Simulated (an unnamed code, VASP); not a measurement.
## InF7: VASP beside the unnamed code

```xyz
8
Lattice="0.0000 3.6984 3.6984 3.6984 0.0000 3.6984 3.6984 3.6984 0.0000" Properties=species:S:1:pos:R:3 pbc="T T T"
In    0.0000    0.0000    0.0000
F     1.8492    1.8492    0.0000
F     1.8492    3.6984    1.8492
F     3.6984    1.8492    1.8492
F     1.8492    1.8492    3.6984
F     1.8492    0.0000    1.8492
F     0.0000    1.8492    1.8492
F     3.6984    3.6984    3.6984
```

Change from the starting cell: species swapped into the Zn7Mo type (Fm-3m, No. 225).

Alike in both runs: task relaxation of cell and atoms; functional PBE; k mesh 4 × 4 × 4; occupations gaussian, width 0.1 eV; no spin polarisation.

|  | VASP | unnamed code |
| --- | --- | --- |
| version | VASP 6.6.1 | unnamed code |
| potentials or method | VASP PAW PBE potentials, release 64 (In_d, F) | scalar-relativistic, plane waves, PAW |
| plane-wave cutoff (eV) | 600 | 420 |
| valence electrons in the cell | 62 | 62 |

```tsv
	VASP	unnamed code	unnamed code less VASP
gap on the k mesh at the Fermi level, each at its own relaxed structure (eV)	none	none	-
relaxed volume (Å³/atom)	10.11	10.19	+0.082
relaxed cell length with the largest relative difference (Å)	4.854	4.868	+0.0131
energy change over the relaxation (meV/atom)	-122	-113	+8.5
```

A gap of «none» marks a metal or a gap that the smearing closes.

Caveats: the k mesh is coarse (spacing up to 0.37 Å⁻¹), so the values aren't converged; the volume moved by over 15 % (VASP).

Run times:

|  | VASP | unnamed code |
| --- | --- | --- |
| wall time | not given | 9.2 s |
| run on | 1 core | 1 thread |
| processor | AMD EPYC 9R14 (Zen 4) | Intel Xeon 6975P-C (Granite Rapids) |
| launch command | `mpirun -np 1 vasp_std > vasp.out` | `dft run input.yaml --threads 1 --pin off --max-ram 2048MiB --backend cpu --events-out ev --progress --plain --runs-dir out` |

Each time is that of a single run on a shared host, so it is rough. The unnamed code's time covers its whole relaxation, of 7 steps. The unnamed code was a development build.
